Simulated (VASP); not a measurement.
# InHCl₂O: constrained RPA: how the levels kept from screening move one pair's Coulomb integrals

InHCl₂O, molecule in box, 5 atoms in the cell. PBE, constrained RPA for the effective Coulomb interaction; PAW potentials O_GW, In_d_GW, Cl_GW, H_GW (PBE set).

Room added around the molecule (Å): 8; Target states: HOMO and LUMO; Empty bands asked for: 407; Cutoff of the response function (eV): 80.

## Input

INCAR.step1:
```
ENCUT = 420
PREC = Accurate
ISMEAR = -1
SIGMA = 0.02
LASPH = T
EDIFF = 1E-7
GGA = PE
ALGO = Normal
NELM = 150
LWAVE = T
LCHARG = F
```

INCAR.step2, as INCAR.step1 but for:
```
- NELM = 150
+ NELM = 40
+ NELMIN = 12
+ NBANDS = 424
+ LOPTICS = T
```

INCAR.step3:
```
ENCUT = 420
PREC = Accurate
ISMEAR = -1
SIGMA = 0.02
LASPH = T
GGA = PE
ALGO = CRPA
NBANDS = 424
ENCUTGW = 80
PRECFOCK = Fast
LOCALIZED_BASIS = BLOCH
LWAVE = F
LCHARG = F
NTARGET_STATES = 17 18
```

INCAR.step4, as INCAR.step3 but for:
```
+ NCRPA_BANDS = 17 18
```

INCAR.step5 to INCAR.step6 change the same tag again: NCRPA_BANDS = 16 17 18 19, 15 16 17 18 19 20.

KPOINTS:
```
k-points
0
Gamma
  1 1 1
```

POSCAR:
```
InHCl2O
1.0
   11.3000000000      0.0000000000      0.0000000000
    0.0000000000     11.7700000000      0.0000000000
    0.0000000000      0.0000000000     10.1900000000
O In Cl H
1 1 2 1
Direct
    0.4629380600      0.6211045000      0.4939303300
    0.4859380500      0.4560153000      0.4975024500
    0.6461592900      0.3805947300      0.6074828300
    0.3538407100      0.3397281200      0.3925171700
    0.5241238900      0.6602718800      0.5414671200
```

Commands (each step's output is kept before the next begins):
```
cat potpaw_PBE.64/O_GW/POTCAR potpaw_PBE.64/In_d_GW/POTCAR potpaw_PBE.64/Cl_GW/POTCAR potpaw_PBE.64/H_GW/POTCAR > POTCAR
cp INCAR.step1 INCAR
mpirun -np 4 vasp_std > vasp.out
cp INCAR.step2 INCAR
mpirun -np 4 vasp_std > vasp.out
cp INCAR.step3 INCAR
mpirun -np 4 vasp_std > vasp.out
rm WFULL*.tmp
cp INCAR.step4 INCAR
mpirun -np 4 vasp_std > vasp.out
rm WFULL*.tmp
cp INCAR.step5 INCAR
mpirun -np 4 vasp_std > vasp.out
rm WFULL*.tmp
cp INCAR.step6 INCAR
mpirun -np 4 vasp_std > vasp.out
```

## Result

- Smallest screened Coulomb mean in the table (eV): 6.58
- Largest (eV): 6.80

The same integrals with different levels kept from screening:

| Transitions left out of the screening | Number of target states | Screened Coulomb mean (eV) | Screened exchange between states (eV) | Bare exchange between states (eV) |
|---|---|---|---|---|
| nothing | 2 | 6.58 | 0.15 | 0.17 |
| HOMO and LUMO (bands 17 to 18) | 2 | 6.58 | 0.15 | 0.17 |
| HOMO-1 to LUMO+1 (bands 16 to 19) | 2 | 6.78 | 0.15 | 0.17 |
| HOMO-2 to LUMO+2 (bands 15 to 20) | 2 | 6.80 | 0.15 | 0.17 |

Target levels:

| Band | Energy (eV) | Occupation |
|---|---|---|
| 17 | -7.17 | 1.00 |
| 18 | -2.99 | 0.00 |

Limits: another level lies only 0.15 eV from the targets, so small changes of the settings can swap it in.

VASP 6.6.1 took 675 s on 4 cores (AMD EPYC 7R43 (Zen 3)), a shared host.
